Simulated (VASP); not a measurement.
# KTeO3 (Pm-3m) in VASP: further runs

The runs below take KTeO3 through single point, with r2SCAN.

All numbers are computed with VASP 6.6.1; they aren't measurements. Logs are shortened: lines on timing, memory, paths and dates and some standing lists are left out, and cuts for length are marked.

**1. The cell of the first run**

The structure is cubic, space group Pm-3m (No. 221). The conventional cell has a = 4.077 Å, b = 4.077 Å, c = 4.077 Å, α = 90.00°, β = 90.00°, γ = 90.00°. K (site symmetry m-3m) has 12 O at 2.88 Å and 8 Te at 3.53 Å within 3.8 Å. Within 2.7 Å of Te (site symmetry m-3m) lie 6 O at 2.04 Å. Within 2.7 Å of O (site symmetry 4/mmm) lie 2 Te at 2.04 Å.

**2. Single point, r2SCAN**

File POSCAR:

```
KTeO3
1.0
    4.0771657293      0.0000000000      0.0000000000
    0.0000000000      4.0771657293      0.0000000000
    0.0000000000      0.0000000000      4.0771657293
K Te O
1 1 3
Direct
    0.0000000000      0.0000000000      0.0000000000
    0.5000000000      0.5000000000      0.5000000000
    0.5000000000      0.5000000000      0.0000000000
    0.0000000000      0.5000000000      0.5000000000
    0.5000000000      0.0000000000      0.5000000000
```

File INCAR.step1:

```
SYSTEM = KTeO3
PREC     = Accurate       ! precision mode
ENCUT    = 520            ! plane-wave cutoff, eV
ISMEAR   = -1             ! smearing method
SIGMA    = 0.05           ! smearing width, eV
LREAL    = .FALSE.        ! projectors in reciprocal space
LASPH    = .TRUE.         ! aspherical terms in the spheres
NELM     = 80             ! most SCF steps
NBANDS   = 24             ! bands
GGA      = PE             ! functional
ALGO     = Normal         ! electronic algorithm
EDIFF    = 1E-4           ! SCF threshold, eV
LWAVE    = .TRUE.         ! write WAVECAR
LCHARG   = .FALSE.        ! write CHGCAR
```

File INCAR.step2:

```
SYSTEM = KTeO3
PREC     = Accurate       ! precision mode
ENCUT    = 520            ! plane-wave cutoff, eV
EDIFF    = 1E-6           ! SCF threshold, eV
ISMEAR   = -1             ! smearing method
SIGMA    = 0.05           ! smearing width, eV
LREAL    = .FALSE.        ! projectors in reciprocal space
LASPH    = .TRUE.         ! aspherical terms in the spheres
NELM     = 80             ! most SCF steps
ALGO     = Normal         ! electronic algorithm
ISIF     = 2              ! what is computed and relaxed
LWAVE    = .FALSE.        ! write WAVECAR
LCHARG   = .TRUE.         ! write CHGCAR
METAGGA  = R2SCAN         ! meta-GGA
LMIXTAU  = .TRUE.       
LELF     = .TRUE.         ! ELF
LVHAR    = .TRUE.       
NBANDS   = 24             ! bands
ISTART   = 1
```

File KPOINTS:

```
Automatic mesh
0
G
  5 5 5
  0 0 0
```

Potentials or basis: VASP PAW PBE potentials, release 64 (K_sv, Te, O).

Launch:

```console
cat potpaw_PBE.64/K_sv/POTCAR potpaw_PBE.64/Te/POTCAR potpaw_PBE.64/O/POTCAR > POTCAR
cp INCAR.step1 INCAR
mpirun -np 1 vasp_std > vasp.out
cp INCAR.step2 INCAR
mpirun -np 1 vasp_std > vasp.out
```

OUTCAR:

```text
SYSTEM = KTeO3
   PREC = Accurate
   ENCUT = 520
   EDIFF = 1E-6
   ISMEAR = -1
   LREAL = .FALSE.
   LASPH = .TRUE.
   NELM = 80
   ISIF = 2
   METAGGA = R2SCAN
   ISTART = 1

 ion  position               nearest neighbor table
   1  0.000  0.000  0.000-   3 2.88   4 2.88   5 2.88   4 2.88   5 2.88   3 2.88   4 2.88   4 2.88
                             3 2.88   5 2.88   5 2.88   3 2.88   2 3.53   2 3.53   2 3.53   2 3.53
   2  0.500  0.500  0.500-   3 2.04   4 2.04   5 2.04   3 2.04   5 2.04   4 2.04   1 3.53   1 3.53
                             1 3.53   1 3.53   1 3.53   1 3.53   1 3.53   1 3.53
   3  0.500  0.500  0.000-   2 2.04   2 2.04   1 2.88   1 2.88   1 2.88   1 2.88
   4  0.000  0.500  0.500-   2 2.04   2 2.04   1 2.88   1 2.88   1 2.88   1 2.88
   5  0.500  0.000  0.500-   2 2.04   2 2.04   1 2.88   1 2.88   1 2.88   1 2.88

  LATTYP: Found a simple cubic cell.
 ALAT       =     4.0771657293

  Lattice vectors:

 A1 = (   4.0771657293,   0.0000000000,   0.0000000000)
 A2 = (   0.0000000000,   4.0771657293,   0.0000000000)
 A3 = (   0.0000000000,   0.0000000000,   4.0771657293)

Analysis of symmetry for initial positions (statically):
=====================================================================
 Subroutine PRICEL returns:
 Original cell was already a primitive cell.

 Routine SETGRP: Setting up the symmetry group for a
 simple cubic supercell.

 Subroutine GETGRP returns: Found 48 space group operations
 (whereof 48 operations were pure point group operations)
 out of a pool of 48 trial point group operations.

The static configuration has the point symmetry O_h .

Analysis of symmetry for dynamics (positions and initial velocities):
=====================================================================
 Subroutine PRICEL returns:
 Original cell was already a primitive cell.

 Routine SETGRP: Setting up the symmetry group for a
 simple cubic supercell.

 Subroutine GETGRP returns: Found 48 space group operations
 (whereof 48 operations were pure point group operations)
 out of a pool of 48 trial point group operations.

The dynamic configuration has the point symmetry O_h .

 Subroutine INISYM returns: Found 48 space group operations
 (whereof 48 operations are pure point group operations),
 and found     1 'primitive' translations

----------------------------------------------------------------------------------------
[... 76 lines left out ...]
   ISTART =      1    job   : 0-new  1-cont  2-samecut
   ICHARG =      0    charge: 1-file 2-atom 10-const
   ISPIN  =      1    spin polarized calculation?
   LNONCOLLINEAR =      F non collinear calculations
   LSORBIT =      F    spin-orbit coupling
   LASPH  =      T    aspherical Exc in radial PAW
   ENCUT  =  520.0 eV  38.22 Ry    6.18 a.u.   7.58  7.58  7.58*2*pi/ulx,y,z
   NELM   =     80;   NELMIN=  2; NELMDL=  0     # of ELM steps
   EDIFF  = 0.1E-05   stopping-criterion for ELM
   LREAL  =      F    real-space projection
[... 7 lines left out ...]
   TEBEG  =    0.0;   TEEND  =   0.0 temperature during run
   PSTRESS=    0.0 pullay stress
   NELECT =      33.0000    total number of electrons
   NUPDOWN=      -1.0000    fix difference up-down
   EMIN   =  10.00;   EMAX   =-10.00  energy-range for DOS
   EFERMI =   0.00;   METHOD = LEGACY
   ISMEAR =    -1;   SIGMA  =   0.05  broadening in eV -4-tet -1-fermi 0-gaus
   EFERMI_NEDOS =   21; number of points for ismear=-14 and -15
   IALGO  =     38    algorithm
   IMIX   =      4    mixing-type and parameters
     AMIX     =   0.40;   BMIX     =  1.00
     AMIX_MAG =   1.60;   BMIX_MAG =  1.00
  volume/ion in A,a.u.               =      13.56        91.47
  Fermi-wavevector in a.u.,A,eV,Ry     =   1.287917  2.433810 22.568384  1.658729
  Thomas-Fermi vector in A             =   2.419902
   LORBIT       =      0    0 simple, 1 ext, 2 COOP (PROOUT), +10 PAW based schemes
   METAGGA = R2SCAN    functional components
   LHFCALC =     F    Hartree Fock is set to
   AEXX    =    0.0000 exact exchange contribution
   IVDW    =     0    specifies the selected vdW correction
   LEPSILON=     F    determine dielectric tensor
   LRPA    =     F    only Hartree local field effects (RPA)
 non-spin polarized calculation
  energy-cutoff  :      520.00
  volume of cell :       67.78
 maximum number of plane-waves:      1839
 NGX is ok and might be reduce to    30
   NGX = 15   NGY = 15   NGZ = 15

 number of electron      32.9999982 magnetization

 Free energy of the ion-electron system (eV)
  ---------------------------------------------------
  ext. energy  EPLUGINS =         0.00000000
  ---------------------------------------------------
  free energy    TOTEN  =       -56.12498254 eV

  energy without entropy =      -56.11039620  energy(sigma->0) =      -56.11768937

 E-fermi :   4.7652     XC(G=0): -11.0101

 val. band max:        4.6091141489   @ k =   0.4000   0.2000   0.0000
 cond. band min:       4.8145570810   @ k =   0.4000   0.2000   0.2000
 fundamental gap:      0.2054429321
 Fermi energy:         4.7651823529

 k-point     1 :       0.0000    0.0000    0.0000
  band No.  band energies     occupation
      1     -25.2117      2.00000
      2     -16.9897      2.00000
      3     -14.0531      2.00000
      4     -14.0531      2.00000
      5      -8.0200      2.00000
      6      -8.0200      2.00000
[... 259 lines left out ...]
     23      14.6807      0.00000
     24      14.8750      0.00000

------------------------ aborting loop because EDIFF is reached ----------------------------------------

  FORCE on cell =-STRESS in cart. coord.  units (eV):
  Direction    XX          YY          ZZ          XY          YZ          ZX
  --------------------------------------------------------------------------------------
  -------------------------------------------------------------------------------------
  Total       -0.2242467     -0.2242467     -0.2242467      0.0000000     -0.0000000      0.0000000
  in kB       -5.3010447     -5.3010447     -5.3010447      0.0000000     -0.0000000      0.0000000
  external PRESSURE =      -5.3010447 kB  Pullay stress =       0.0000000 kB

 VOLUME and BASIS-vectors are now :
 -----------------------------------------------------------------------------
  energy-cutoff  :      520.00
  volume of cell :       67.78
      direct lattice vectors                 reciprocal lattice vectors
     4.077165729  0.000000000  0.000000000     0.245268421  0.000000000  0.000000000
     0.000000000  4.077165729  0.000000000     0.000000000  0.245268421  0.000000000
     0.000000000  0.000000000  4.077165729     0.000000000  0.000000000  0.245268421

 POSITION                                       TOTAL-FORCE (eV/Angst)
 -----------------------------------------------------------------------------------
      0.00000      0.00000      0.00000         0.000000      0.000000      0.000000
      2.03858      2.03858      2.03858         0.000000      0.000000      0.000000
      2.03858      2.03858      0.00000         0.000000      0.000000      0.000000
      0.00000      2.03858      2.03858         0.000000      0.000000      0.000000
      2.03858      0.00000      2.03858         0.000000      0.000000      0.000000
 -----------------------------------------------------------------------------------
    total drift:                                0.000000      0.000000     -0.000000

  FREE ENERGIE OF THE ION-ELECTRON SYSTEM (eV)
  ---------------------------------------------------
  free  energy   TOTEN  =       -56.1249825411 eV

  energy  without entropy=      -56.1103962014  energy(sigma->0) =      -56.11768937
```

OSZICAR.step1:

```text
N       E                     dE             d eps       ncg     rms          rms(c)
DAV:   1     0.228806225547E+03    0.22881E+03   -0.16760E+04   480   0.131E+03
DAV:   2    -0.173538158363E+02   -0.24616E+03   -0.23537E+03   664   0.324E+02
DAV:   3    -0.299793700290E+02   -0.12626E+02   -0.12549E+02   632   0.693E+01
DAV:   4    -0.303439232945E+02   -0.36455E+00   -0.36408E+00   704   0.107E+01
DAV:   5    -0.303475769320E+02   -0.36536E-02   -0.36531E-02   632   0.101E+00    0.270E+01
DAV:   6    -0.251930958603E+02    0.51545E+01   -0.17083E+01   568   0.257E+01    0.146E+01
DAV:   7    -0.251411751433E+02    0.51921E-01   -0.11554E+00   576   0.609E+00    0.165E+01
DAV:   8    -0.251270400283E+02    0.14135E-01   -0.19477E-02   664   0.889E-01    0.148E+01
DAV:   9    -0.251043052398E+02    0.22735E-01   -0.81330E-02   600   0.210E+00    0.929E-01
DAV:  10    -0.251026867736E+02    0.16185E-02   -0.79005E-03   584   0.534E-01    0.128E+00
DAV:  11    -0.251027841427E+02   -0.97369E-04   -0.10446E-03   600   0.206E-01    0.401E-01
DAV:  12    -0.251027693952E+02    0.14747E-04   -0.88096E-05   400   0.685E-02
   1 F= -.25102769E+02 E0= -.25094558E+02  d E =-.164223E-01
```

Wall time 51 s (1 thread of AMD EPYC 9R45 (Zen 5), shared host); peak memory 0.15 GiB.

What came out:

- Free energy: -56.1250 eV
- Pressure: -0.5 GPa
- Band gap on the k mesh: zero (an odd number of electrons rules out a gap without spin polarisation)

Levels at points of the mesh, in eV from the Fermi level:
```tsv
k point	band 15	band 16	band 17	band 18	band 19	band 20
(0.00, 0.00, 0.00)	-2.64	-2.64	-2.64	6.30	7.10	7.10
```

Caveat: the PAW data sets were made with another functional, which shifts forces and pressure a little; spin-orbit coupling is left out, which moves the levels of the heavy elements; an odd number of electrons without spin polarisation forces a metal; a magnetic or distorted state may lie lower.

**3. Single point, r2SCAN**

This run uses another cell than the first one, of 13.35 Å³/atom.

Edit POSCAR of step 2 so:

```diff
@@ -2,5 +2,5 @@
 1.0
-    4.0771657293      0.0000000000      0.0000000000
-    0.0000000000      4.0771657293      0.0000000000
-    0.0000000000      0.0000000000      4.0771657293
+    4.0566771135      0.0000000000      0.0000000000
+    0.0000000000      4.0566771135      0.0000000000
+    0.0000000000      0.0000000000      4.0566771135
 K Te O
```

File INCAR.step1:

```
PREC     = Accurate       # precision mode
ENCUT    = 520            # plane-wave cutoff, eV
ISMEAR   = -1             # smearing method
SIGMA    = 0.05           # smearing width, eV
LREAL    = False          # projectors in reciprocal space
LASPH    = True           # aspherical terms in the spheres
NELM     = 100            # most SCF steps
NBANDS   = 24             # bands
GGA      = PE             # functional
ALGO     = Normal         # electronic algorithm
EDIFF    = 1E-4           # SCF threshold, eV
LWAVE    = True           # write WAVECAR
LCHARG   = False          # write CHGCAR
```

File INCAR.step2:

```
PREC     = Accurate       # precision mode
ENCUT    = 520            # plane-wave cutoff, eV
EDIFF    = 1E-7           # SCF threshold, eV
ISMEAR   = -1             # smearing method
SIGMA    = 0.05           # smearing width, eV
LREAL    = False          # projectors in reciprocal space
LASPH    = True           # aspherical terms in the spheres
NELM     = 100            # most SCF steps
ALGO     = Normal         # electronic algorithm
ISIF     = 2              # what is computed and relaxed
LWAVE    = False          # write WAVECAR
LCHARG   = False          # write CHGCAR
METAGGA  = R2SCAN         # meta-GGA
LMIXTAU  = True         
NBANDS   = 24             # bands
ISTART   = 1
```

File KPOINTS:

```
Automatic mesh
0
Gamma
  6 6 6
```

Potentials or basis: VASP PAW PBE potentials, release 64 (K_sv, Te, O).

Launch:

```console
cat potpaw_PBE.64/K_sv/POTCAR potpaw_PBE.64/Te/POTCAR potpaw_PBE.64/O/POTCAR > POTCAR
cp INCAR.step1 INCAR
mpirun -np 1 vasp_std > vasp.out
cp INCAR.step2 INCAR
mpirun -np 1 vasp_std > vasp.out
```

Wall time 89 s (1 thread of AMD EPYC 9R45 (Zen 5), shared host); peak memory 0.16 GiB.

Results (log left out):

| Quantity | Value |
| --- | --- |
| Free energy | -56.1798 eV |
| Pressure | 1.8 GPa |
| Band gap on the k mesh | zero (an odd number of electrons rules out a gap without spin polarisation) |

Levels at points of the mesh, in eV from the Fermi level:
```csv
k point,band 14,band 15,band 16,band 17,band 18,band 19
"(0.00, 0.00, 0.00)",-2.97,-2.91,-2.91,-2.91,6.14,6.87
"(0.50, 0.00, 0.00)",-3.32,-3.10,-3.10,-0.06,5.08,8.13
"(0.50, 0.50, 0.00)",-3.56,-3.56,-1.93,2.43,3.82,3.82
"(0.50, 0.50, 0.50)",-1.90,-1.90,-1.90,2.32,2.32,2.32
```

Caveat: the PAW data sets were made with another functional, which shifts forces and pressure a little; spin-orbit coupling is left out, which moves the levels of the heavy elements; an odd number of electrons without spin polarisation forces a metal; a magnetic or distorted state may lie lower.

**4. Single point, r2SCAN**

Edit POSCAR of step 3 so:

```diff
@@ -2,5 +2,5 @@
 1.0
-    4.0566771135      0.0000000000      0.0000000000
-    0.0000000000      4.0566771135      0.0000000000
-    0.0000000000      0.0000000000      4.0566771135
+    4.0771657293      0.0000000000      0.0000000000
+    0.0000000000      4.0771657293      0.0000000000
+    0.0000000000      0.0000000000      4.0771657293
 K Te O
```

File INCAR.step1:

```
PREC = Accurate
ENCUT = 520
ISMEAR = -1
SIGMA = 0.05
LREAL = F
LASPH = T
NELM = 60
NBANDS = 24
GGA = PE
ALGO = Normal
EDIFF = 1E-4
LWAVE = T
LCHARG = F
```

File INCAR.step2:

```
PREC = Accurate
ENCUT = 520
EDIFF = 1E-7
ISMEAR = -1
SIGMA = 0.05
LREAL = F
LASPH = T
NELM = 60
ALGO = Normal
ISIF = 2
LWAVE = F
LCHARG = F
METAGGA = R2SCAN
LMIXTAU = T
NBANDS = 24
ISTART = 1
```

File KPOINTS:

```
regular mesh
0
Gamma
  6 6 6
```

Launch:

```console
cat potpaw_PBE.64/K_sv/POTCAR potpaw_PBE.64/Te/POTCAR potpaw_PBE.64/O/POTCAR > POTCAR
cp INCAR.step1 INCAR
mpirun -np 1 vasp_std > vasp.out
cp INCAR.step2 INCAR
mpirun -np 1 vasp_std > vasp.out
```

Run time: 87 s. Hardware: 1 thread of AMD EPYC 9R45 (Zen 5), shared host; peak memory 0.16 GiB.

The run converged. Its results:

```yaml
Free_energy: -56.1850 eV
Pressure: -0.5 GPa
Band_gap_on_the_k_mesh: zero (an odd number of electrons rules out a gap without spin polarisation)
```

Levels at points of the mesh, in eV from the Fermi level:
```
           k point  band 13  band 14  band 15  band 16  band 17  band 18  band 19  band 20
(0.00, 0.00, 0.00)    -2.79    -2.79    -2.74    -2.74    -2.74     6.21     7.01     7.01
(0.50, 0.00, 0.00)    -3.15    -3.15    -2.92    -2.92    -0.05     5.02     8.18     8.18
(0.50, 0.50, 0.00)    -3.59    -3.37    -3.37    -1.78     2.39     3.80     3.80     7.44
(0.50, 0.50, 0.50)    -4.10    -1.75    -1.75    -1.75     2.33     2.33     2.33     4.64
```

Caveat: the PAW data sets were made with another functional, which shifts forces and pressure a little; spin-orbit coupling is left out, which moves the levels of the heavy elements; an odd number of electrons without spin polarisation forces a metal; a magnetic or distorted state may lie lower.

**5. Overview**

| cell | k mesh | gap on the mesh (eV) | pressure (GPa) |
| --- | --- | --- | --- |
| a = 4.077 Å, 5 atoms | 5 × 5 × 5 | none | -0.5 |
| a = 4.057 Å, 5 atoms | 6 × 6 × 6 | none | 1.8 |
| a = 4.077 Å, 5 atoms | 6 × 6 × 6 | none | -0.5 |

Alike in all rows: task single point; level r2SCAN; potentials or basis VASP PAW PBE potentials, release 64 (K_sv, Te, O); no spin polarisation; cutoff (eV) 520; smearing fermi-dirac 0.05 eV.

Caveats: the PAW data sets were made with another functional, which shifts forces and pressure a little; spin-orbit coupling is left out, which moves the levels of the heavy elements; an odd number of electrons without spin polarisation forces a metal; a magnetic or distorted state may lie lower.

Absolute energies hang on the potentials; compare differences alone.
